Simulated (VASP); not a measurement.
Level of theory: LDA (Ceperley-Alder, Perdew-Zunger), VASP's LDA PAW potentials (set 64) (plane waves; VASP).

VASP input:

File KPOINTS:
```
Automatic mesh
0
Gamma
5 7 4
0 0 0
```

**POSCAR**
```
MoIr
1.0
  4.4458900000   0.0000000000   0.0000000000
  0.0000000000   2.7609300000   0.0000000000
  0.0000000000   0.0000000000   4.8210200000
Mo Ir
2 2
direct
  0.2518830000  -0.0119410000   0.8301460000
  0.7746930000  -0.0060150000   0.1762730000
  0.2503940000   0.4951140000   0.3085140000
  0.7230290000   0.5228420000   0.6850670000
```

### INCAR
```
# general
SYSTEM =MoIr
PREC   =Accurate
ENCUT  =300
LREAL  =F
LASPH  =T

# electronic loop
EDIFF  =1E-6
NELM   =100
ALGO   =Normal
LMAXMIX=6

# smearing
ISMEAR =-1
SIGMA  =0.1

# ions
ISIF   =2

# output
LWAVE  =F
LCHARG =F
```

POTCAR, in this order: Mo_sv Ir (LDA.64 set). Program: vasp_std.

At this cut-off the stress carries a Pulay error, which pulls relaxed volumes low. Unless said otherwise, spin-orbit coupling is left out, though it shifts the bands of the heavy elements here.

Problem. Predict the energy per atom (σ→0), pressure, band gap (on the k-mesh).

Solution. 
| Item | Value |
|---|---|
| energy per atom (σ→0) | -11.517 eV/atom |
| band gap (on the k-mesh) | none (metal, semimetal or under 0.01 eV) |
| pressure | -6.82 GPa |

File OSZICAR:
```
...
DAV:   8    -0.461311894851E+02    0.19654E+00   -0.96687E-01  5474   0.803E+00    0.104E+00
DAV:   9    -0.461110806091E+02    0.20109E-01   -0.28532E-02  4385   0.136E+00    0.316E-01
DAV:  10    -0.461100196262E+02    0.10610E-02   -0.40703E-03  5993   0.588E-01    0.158E-01
DAV:  11    -0.461097903382E+02    0.22929E-03   -0.13195E-03  5211   0.338E-01    0.766E-02
DAV:  12    -0.461097817362E+02    0.86020E-05   -0.14828E-04  5398   0.940E-02    0.250E-02
DAV:  13    -0.461097828962E+02   -0.11600E-05   -0.20442E-05  5674   0.497E-02    0.103E-02
DAV:  14    -0.461097820874E+02    0.80886E-06   -0.76300E-06  4748   0.296E-02
   1 F= -.46109782E+02 E0= -.46069113E+02  d E =-.813385E-01
```

The structure comes from a computed database's MoIr entry; how it stands against other phases isn't given here. The cell was not relaxed at this level, atoms are displaced from their ideal sites. The k-mesh is coarse (spacing up to 0.33 per Å, 2π included), so the numbers may not be converged in it.
